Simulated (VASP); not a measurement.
# A slab model of MgSe (001), 3 units, part 2 of 3

Wanted: how MgSe (001), 3 units relaxes, and what it costs to take an electron out.

VASP 6.6.1; PBE; plane waves and PAW (Mg, Se).

So far. Step 2 (Relaxing the slab): The run ended after 4 ionic steps, 0.118 eV below its first step, once the forces on the free atoms met EDIFFG = -0.03.

## Step 3: Potential and states of the slab

A static run writes the electrostatic potential without exchange and correlation (LVHAR), which is flat in the vacuum and gives the level to count from. The dipole correction cancels the field that unlike faces would set up across the vacuum.

Contents of INCAR:

```
SYSTEM = MgSe
PREC = Normal
ENCUT = 300
EDIFF = 1E-06
NELM = 120
ISMEAR = 0
SIGMA = 0.05
LREAL = .FALSE.
ALGO = Fast
GGA = PE
NBANDS = 28
LORBIT = 11
LWAVE = .FALSE.
LCHARG = .TRUE.
IDIPOL = 3
LDIPOL = .TRUE.
DIPOL = 0.5 0.5 0.5
LVHAR = .TRUE.
LVACPOTAV = .TRUE.
LELF = .TRUE.
NEDOS = 1500
```

Contents of POSCAR:

```
MgSe
1.0
    3.8608030300      0.0000000000      0.0000000000
    0.0000000000      3.8608030300      0.0000000000
    0.0000000000      0.0000000000     23.4600000000
Mg Se
3 3
Direct
    0.5000000000      0.5000000000      0.3879121663
    0.0000000000      0.0000000000      0.5000000000
    0.5000000000      0.5000000000      0.6120878337
    0.0000000000      0.0000000000      0.3789018208
    0.5000000000      0.5000000000      0.5000000000
    0.0000000000      0.0000000000      0.6210981792
```

Contents of KPOINTS:

```
Automatic mesh
0
Gamma
8 8 1
0 0 0
```

Contents of KPOINTS_OPT:

```
Line mode
14
Line-mode
Reciprocal
  0.50000000   0.50000000   0.00000000 M
  0.00000000   0.00000000   0.00000000 GAMMA

  0.00000000   0.00000000   0.00000000 GAMMA
  0.00000000   0.50000000   0.00000000 X

  0.00000000   0.50000000   0.00000000 X
  0.50000000   0.50000000   0.00000000 M
```

Potentials, in the order of the species: Mg and Se (PBE family, release 64).

On the command line:

```sh
$ mpirun -np 2 vasp_std
```

The log of the run:

```text
[banner, memory and clock lines left out]
running    2 mpi-ranks, on    1 nodes
 distrk:  each k-point on    2 cores,    1 groups
 distr:  one band on    1 cores,    2 groups

 POSCAR found type information on POSCAR MgSe
 POSCAR found :  2 types and       6 ions
 LDA part: xc-table for (Slater+PW92), standard interpolation
 POSCAR, INCAR and KPOINTS ok, starting setup
 FFT: planning ... GRIDC
 FFT: planning ... GRID_SOFT
 FFT: planning ... GRID
 WAVECAR not read
 entering main loop
       N       E                     dE             d eps       ncg     rms          rms(c)
DAV:   1     0.102309792134E+03    0.10231E+03   -0.55464E+03   840   0.397E+02
DAV:   2    -0.794550356612E+01   -0.11026E+03   -0.10431E+03  1172   0.101E+02
DAV:   3    -0.227356843661E+02   -0.14790E+02   -0.14674E+02  1068   0.385E+01
DAV:   4    -0.230959091858E+02   -0.36022E+00   -0.35995E+00  1056   0.740E+00
DAV:   5    -0.231010400622E+02   -0.51309E-02   -0.51306E-02  1064   0.853E-01    0.529E+00
RMM:   6    -0.220497496745E+02    0.10513E+01   -0.10368E+00   942   0.271E+00    0.329E+00
RMM:   7    -0.218705894161E+02    0.17916E+00   -0.81875E-01  1027   0.247E+00    0.153E+00
RMM:   8    -0.218659498227E+02    0.46396E-02   -0.52983E-02  1039   0.806E-01    0.308E-01
RMM:   9    -0.218641758157E+02    0.17740E-02   -0.74587E-03  1125   0.297E-01    0.131E-01
RMM:  10    -0.218643729615E+02   -0.19715E-03   -0.19873E-03  1073   0.158E-01    0.578E-02
RMM:  11    -0.218644034960E+02   -0.30534E-04   -0.34046E-04  1093   0.731E-02    0.545E-02
RMM:  12    -0.218646241016E+02   -0.22061E-03   -0.38242E-04  1114   0.536E-02    0.549E-02
RMM:  13    -0.218646800407E+02   -0.55939E-04   -0.42875E-05  1120   0.232E-02    0.423E-02
RMM:  14    -0.218649726808E+02   -0.29264E-03   -0.42282E-05  1152   0.200E-02    0.532E-03
RMM:  15    -0.218650558305E+02   -0.83150E-04   -0.86639E-06  1129   0.865E-03    0.560E-03
RMM:  16    -0.218651232752E+02   -0.67445E-04   -0.57926E-06  1101   0.595E-03    0.206E-03
RMM:  17    -0.218651327778E+02   -0.95026E-05   -0.70310E-07   995   0.218E-03    0.157E-03
RMM:  18    -0.218651418397E+02   -0.90619E-05   -0.72348E-07  1018   0.188E-03    0.920E-04
RMM:  19    -0.218651443931E+02   -0.25534E-05   -0.94323E-08   827   0.785E-04    0.836E-04
RMM:  20    -0.218651502005E+02   -0.58074E-05   -0.16342E-07   954   0.109E-03    0.573E-04
RMM:  21    -0.218651510393E+02   -0.83883E-06   -0.56100E-09   746   0.476E-04
|                                                                             |
|           W    W    AA    RRRRR   N    N  II  N    N   GGGG   !!!           |
|           W    W   A  A   R    R  NN   N  II  NN   N  G    G  !!!           |
|           W    W  A    A  R    R  N N  N  II  N N  N  G       !!!           |
|           W WW W  AAAAAA  RRRRR   N  N N  II  N  N N  G  GGG   !            |
|           WW  WW  A    A  R   R   N   NN  II  N   NN  G    G                |
|           W    W  A    A  R    R  N    N  II  N    N   GGGG   !!!           |
|                                                                             |
|     Did not find any points to average over, which means that no vacuum     |
|     field-free region was found. Please increase the size of  your cell     |
|     in the dimension of the dipole correction to obtain accurate            |
|     workfunction values.                                                    |
|                                                                             |

   1 F= -.21865151E+02 E0= -.21865151E+02  d E =-.395665E-11
 Start KPOINTS_OPT (optional k-point list driver)
k-point batch [1-15\42]
       N       E                     dE             ncg
DAV:   1    -0.633384839029E+03   -0.52913E+04      840
DAV:   2    -0.218259688637E+04   -0.15492E+04     1144
DAV:   3    -0.238632897037E+04   -0.20373E+03     1084
DAV:   4    -0.239111237482E+04   -0.47834E+01     1076
DAV:   5    -0.239118158230E+04   -0.69207E-01     1144
DAV:   6    -0.239118290807E+04   -0.13258E-02     1108
DAV:   7    -0.239118295205E+04   -0.43978E-04     1136
DAV:   8    -0.239118295375E+04   -0.16956E-05      940
DAV:   9    -0.239118295386E+04   -0.11410E-06      672
[...]
k-point batch [31-42\42]
       N       E                     dE             ncg
DAV:   1     0.783105462418E+03   -0.74795E+04      672
DAV:   2    -0.463163362007E+03   -0.12463E+04      940
DAV:   3    -0.616492523744E+03   -0.15333E+03      868
DAV:   4    -0.620162732895E+03   -0.36702E+01      912
DAV:   5    -0.620215111036E+03   -0.52378E-01      880
DAV:   6    -0.620216155209E+03   -0.10442E-02      912
DAV:   7    -0.620216187950E+03   -0.32741E-04      896
DAV:   8    -0.620216189263E+03   -0.13134E-05      776
DAV:   9    -0.620216189377E+03   -0.11403E-06      620
```

Run time: 25 s. Hardware: 2 MPI ranks of Intel Xeon 6975P-C (Granite Rapids), shared host; peak memory 0.33 GiB; 47 s of CPU time.

OUTCAR, selected parts (step 3):

```text
The static configuration has the point symmetry D_4h.

 Found     15 irreducible k-points:

   k-points           NKPTS =     15   k-points in BZ     NKDIM =     15   number of bands    NBANDS=     28

   NELECT =      24.0000    total number of electrons

 E-fermi :  -2.2301

 k-point     1 :       0.0000    0.0000    0.0000
  band No.  band energies     occupation
    ...
      8      -3.0403      2.00000
      9      -2.9538      2.00000
     10      -2.9538      2.00000
     11      -2.5100      2.00000
     12      -2.5100      2.00000
     13      -0.2220      0.00000
     14       0.4892      0.00000
     15       0.8226      0.00000
     16       2.0700      0.00000
     17       2.4340      0.00000
    ...

 k-point     2 :       0.1250    0.0000    0.0000
  band No.  band energies     occupation
    ...
      8      -3.6715      2.00000
      9      -3.1485      2.00000
     10      -2.8949      2.00000
     11      -2.6761      2.00000
     12      -2.4885      2.00000
     13       0.4290      0.00000
     14       0.9260      0.00000
     15       1.0603      0.00000
     16       2.6009      0.00000
     17       2.6572      0.00000
    ...

  Total       -1.5813130     -1.5813130      0.1097521      0.0000000      0.0000000      0.0000000
  in kB       -7.2451122     -7.2451122      0.5028520      0.0000000      0.0000000      0.0000000
  external PRESSURE =      -4.6624575 kB  Pullay stress =       0.0000000 kB

 POSITION                                       TOTAL-FORCE (eV/Angst)
 -----------------------------------------------------------------------------------
      1.93040      1.93040      9.10042         0.000000     -0.000000     -0.015581
      0.00000      0.00000     11.73000         0.000000      0.000000      0.000000
      1.93040      1.93040     14.35958        -0.000000     -0.000000      0.015581
      0.00000      0.00000      8.88904        -0.000000      0.000000     -0.007845
      1.93040      1.93040     11.73000         0.000000      0.000000      0.000000
      0.00000      0.00000     14.57096         0.000000      0.000000      0.007845
 -----------------------------------------------------------------------------------
    total drift:                                0.000000     -0.000000      0.000000

  FREE ENERGIE OF THE ION-ELECTRON SYSTEM (eV)
  ---------------------------------------------------
  free  energy   TOTEN  =       -21.8651510393 eV

  energy  without entropy=      -21.8651510393  energy(sigma->0) =      -21.86515104

 vacuum level on the upper side and lower side of the slab         2.947         2.947

 total charge
# of ion       s       p       d       tot
------------------------------------------
    1        0.145   0.112   0.029   0.286
    2        0.142   0.118   0.031   0.291
    3        0.145   0.112   0.029   0.286
    4        1.437   2.448   0.008   3.893
    5        1.434   2.517   0.013   3.964
    6        1.437   2.448   0.008   3.893
--------------------------------------------------
tot          4.739   7.755   0.120  12.613

[... 7 parts as in an earlier step ...]

[... 6 further parts left out ...]
```

This step gave:

| Property | Result |
| --- | --- |
| electronic cycles | 21 |
| Fermi energy | -2.230 eV |
| least gap on mesh and path | 1.850 eV |
| least direct gap on mesh and path | 2.288 eV |
| vacuum levels | 2.947, 2.947 eV |
| ionisation potentials of the upper and lower face | 5.398, 5.398 eV |
| electron affinities of the upper and lower face | 3.548, 3.548 eV |

Electronic bands along the path, in eV, zero at the valence-band top; v1 is the highest filled band, c1 the lowest empty one:

| point | v4 | v3 | v2 | v1 | c1 | c2 | c3 | c4 |
| --- | --- | --- | --- | --- | --- | --- | --- | --- |
| M | -2.04 | -2.04 | -1.16 | -0.60 | 1.85 | 2.77 | 3.30 | 4.83 |
| 0.54 of the way | -1.73 | -1.12 | -0.48 | -0.32 | 4.26 | 4.58 | 4.96 | 5.54 |
| Γ | -0.50 | -0.50 | -0.06 | -0.06 | 2.23 | 2.94 | 3.27 | 4.52 |
| 0.46 of the way | -0.81 | -0.32 | -0.29 | -0.01 | 3.59 | 3.70 | 4.03 | 5.27 |
| X | -0.56 | -0.36 | -0.07 | -0.05 | 3.97 | 4.51 | 4.93 | 5.33 |
| 0.46 of the way | -1.54 | -1.47 | -0.99 | -0.40 | 3.61 | 3.70 | 4.19 | 4.95 |
| M | -2.04 | -2.04 | -1.16 | -0.60 | 1.85 | 2.77 | 3.30 | 4.83 |

Of the projections kept (Mg, Se), the largest for each band there; the rest of the weight can lie on other orbitals:

| point | v4 | v3 | v2 | v1 | c1 | c2 | c3 | c4 |
| --- | --- | --- | --- | --- | --- | --- | --- | --- |
| M | Se 0.92 | Se 0.92 | Se 0.83 | Se 0.96 | Mg 0.81 | Mg 0.66 | Se 0.52 | Se 0.70 |
| Γ | Se 0.94 | Se 0.94 | Se 0.96 | Se 0.96 | Mg 0.54 | Mg 0.60 | Se 0.62 | Se 0.65 |
| X | Se 0.97 | Se 0.98 | Se 0.97 | Se 0.97 | Se 0.57 | Se 0.71 | Se 0.63 | Se 0.54 |
| M | Se 0.92 | Se 0.92 | Se 0.83 | Se 0.96 | Mg 0.81 | Mg 0.66 | Se 0.52 | Se 0.70 |

The density of states has structure finer than the step of the table below, so its rows give means over 1 eV, whole bins alone (the curve runs from -12.0 to 9.84 eV). Peaks (eV: height): total -11.2: 12.2, 5.1: 11.9, 6.9: 12.3, 8.3: 14.2; Mg s 3.5: 0.901, 3.7: 0.686, 4.3: 0.759, 5.1: 0.763; Mg p 5.5: 0.613, 6.9: 0.758, 7.6: 0.898, 8.3: 0.952; Se s -11.9: 2.60, -11.8: 2.84, -11.6: 2.58, -11.2: 8.55; Se p -1.9: 3.16, -0.7: 5.03, -0.4: 5.08, 0.0: 3.04.

The density of states by energy, zero at the valence-band top; means over each step; values in states/eV/cell:

| energy (eV) | total | Mg s | Mg p | Se s | Se p | Se d |
| --- | --- | --- | --- | --- | --- | --- |
| -11 | 3.79 | 0.00987 | 0.0149 | 2.67 | 0.00350 | 3.8e-4 |
| -10 | 0 | 0 | 0 | 0 | 0 | 0 |
| -9 | 0 | 0 | 0 | 0 | 0 | 0 |
| -8 | 0 | 0 | 0 | 0 | 0 | 0 |
| -7 | 0 | 0 | 0 | 0 | 0 | 0 |
| -6 | 0 | 0 | 0 | 0 | 0 | 0 |
| -5 | 0 | 0 | 0 | 0 | 0 | 0 |
| -4 | 2.71 | 0.158 | 0.0352 | 0.0361 | 0.839 | 0.00282 |
| -3 | 2.51 | 0.112 | 0.0461 | 0.0453 | 0.822 | 0.00359 |
| -2 | 4.30 | 0.0876 | 0.105 | 0.0374 | 1.68 | 0.00954 |
| -1 | 5.53 | 0.0387 | 0.100 | 0.0302 | 2.53 | 0.0113 |
| 0 | 2.92 | 0.00304 | 0.0304 | 0.00311 | 1.53 | 0.00219 |
| 1 | 0 | 0 | 0 | 0 | 0 | 0 |
| 2 | 0.185 | 0.0453 | 0.00186 | 0.00737 | 0.00348 | 0.00776 |
| 3 | 1.10 | 0.195 | 0.0298 | 0.0428 | 0.0837 | 0.0427 |
| 4 | 3.57 | 0.355 | 0.148 | 0.145 | 0.273 | 0.127 |
| 5 | 4.34 | 0.254 | 0.177 | 0.130 | 0.302 | 0.212 |
| 6 | 4.53 | 0.104 | 0.208 | 0.0776 | 0.264 | 0.226 |
| 7 | 6.41 | 0.0904 | 0.339 | 0.0538 | 0.359 | 0.360 |
| 8 | 7.61 | 0.0687 | 0.405 | 0.0677 | 0.542 | 0.437 |
| 9 | 3.46 | 0.0568 | 0.150 | 0.0171 | 0.372 | 0.173 |

Zero at the Fermi level. Planar average of the electrostatic potential against height:

| height (Å) | planar average of the electrostatic potential (eV) |
| --- | --- |
| 0 | 5.18 |
| 1 | 5.18 |
| 2 | 5.18 |
| 3 | 5.18 |
| 4 | 5.18 |
| 5 | 5.18 |
| 6 | 5.16 |
| 7 | 4.93 |
| 8 | 1.47 |
| 9 | -9.57 |
| 10 | 1.57 |
| 11 | -2.04 |
| 12 | -8.98 |
| 13 | 2.69 |
| 14 | -5.90 |
| 15 | -6.04 |
| 16 | 4.31 |
| 17 | 5.12 |
| 18 | 5.17 |
| 19 | 5.18 |
| 20 | 5.18 |
| 21 | 5.18 |
| 22 | 5.18 |
| 23 | 5.18 |

Density of states in the PAW spheres, an atom over height of the layer and energy from the Fermi level.

Ten even steps from '0' (0.00 states/eV) to '9' (1.58 states/eV), each cell a mean:
```
00000
00000
50105
90309
40104
40204
30203
30103
10001
00000
20202
10301
00100
00000
00000
00000
00000
00000
00000
00000
00000
00000
```
Columns: height of the layer (Å) from 8.9 to 14.6 (not evenly spaced); rows upwards: energy from the Fermi level (eV) from -7.9 to 0.5.

Electrostatic potential energy in the ca plane at fractional y = 0.000, with atoms of Mg and Se within 0.2 Å of it. With pseudopotentials it is smooth inside the atoms' cores, unlike the true potential.

Ten even steps from '0' (-45 eV) to '9' (3 eV), each cell a mean:
```
99999999999999999997111058875335788501017999
99999999999999999998511489986556899841158999
99999999999999999999988899998888999988899999
99999999999999999999999999999999999999999999
99999999999999999999999999999999999999999999
99999999999999999999999999999999999999999999
99999999999999999999999999999889999999999999
99999999999999999999855789987777899875589999
99999999999999999998200179975445799610038999
99999999999999999996024048874334788404206999
```
Columns run along c (16.0 Å, from fractional 0.04 to 0.72 of the cell; values clipped at the 3rd and 97th percentile), rows up along a (3.9 Å). Atoms in or near the plane, at fractional coordinates: Mg at (0.50, 0.00), Se at (0.38, 0.00), Se at (0.62, 0.00).

Valence density in the ca plane at fractional y = 0.000, with atoms of Mg and Se within 0.2 Å of it. It is the smooth field of the valence electrons, not physical close to the nuclei.

Ten even steps from '0' (-0.02 e/Å³) to '9' (0.80 e/Å³), each cell a mean:
```
00000000000000000026954984210000124894596200
00000000000000000014899852110000112589974100
00000000000000000012355421101111011245532100
00000000000000000001122110001111000112211000
00000000000000000000111100001111000011100000
00000000000000000000111110001111000111110000
00000000000000000001233211001111001123321000
00000000000000000013588632110000112468852100
00000000000000000025998973110000113798995200
00000000000000000127920884210000124980296200
```
Columns run along c (16.0 Å, from fractional 0.04 to 0.72 of the cell), rows up along a (3.9 Å). Atoms in or near the plane, at fractional coordinates: Mg at (0.50, 0.00), Se at (0.38, 0.00), Se at (0.62, 0.00).

ELF in the ca plane at fractional y = 0.000, with atoms of Mg and Se within 0.2 Å of it. It is the smooth field of the valence electrons, not physical close to the nuclei.

Values, 6 rows by 16 columns, each cell a mean:
```
0.00 0.00 0.00 0.00 0.06 0.21 0.61 0.83 0.77 0.67 0.09 0.13 0.73 0.76 0.83 0.55
0.00 0.00 0.00 0.00 0.04 0.06 0.37 0.72 0.71 0.30 0.11 0.10 0.36 0.73 0.70 0.32
0.00 0.00 0.00 0.00 0.01 0.01 0.06 0.21 0.21 0.06 0.10 0.09 0.07 0.23 0.19 0.05
0.00 0.00 0.00 0.00 0.02 0.02 0.14 0.40 0.40 0.11 0.10 0.10 0.14 0.42 0.38 0.12
0.00 0.00 0.00 0.00 0.02 0.10 0.49 0.81 0.80 0.45 0.09 0.10 0.52 0.81 0.80 0.43
0.00 0.00 0.00 0.00 0.00 0.29 0.65 0.79 0.70 0.75 0.11 0.17 0.79 0.67 0.82 0.59
```
Columns run along c (16.0 Å, from fractional 0.04 to 0.72 of the cell), rows up along a (3.9 Å). Atoms in or near the plane, at fractional coordinates: Mg at (0.50, 0.00), Se at (0.38, 0.00), Se at (0.62, 0.00).

The map of layer states is cut here 0.5 eV above the Fermi level, so it leaves out the states above that.

The vacuum level lies 5.40 eV above the highest filled level at the upper face; both faces agree, as the slab has next to no dipole.

The program found no field-free point at its default tolerance, but its printed level agrees with the flat part of the planar average.

[end of part 2 of 3]

[Lines on the potential files, build, host, timing and source positions are cut from VASP's logs without a mark.]

[Logs are printed without paths, hosts, clocks, repeated set-up lines and the standing remarks that a program may print on its own settings, such as how far it seeks lower states.]

[Hosts, paths, dates, database ids (printed as entryN), source tags and the programs' standing remarks are cut or masked in the printed files.]

[Runs that stopped without an error message from VASP are left out.]

[In band tables of VASP the shares of atoms and orbitals are scaled to a sum of 1 inside the atoms' spheres.]
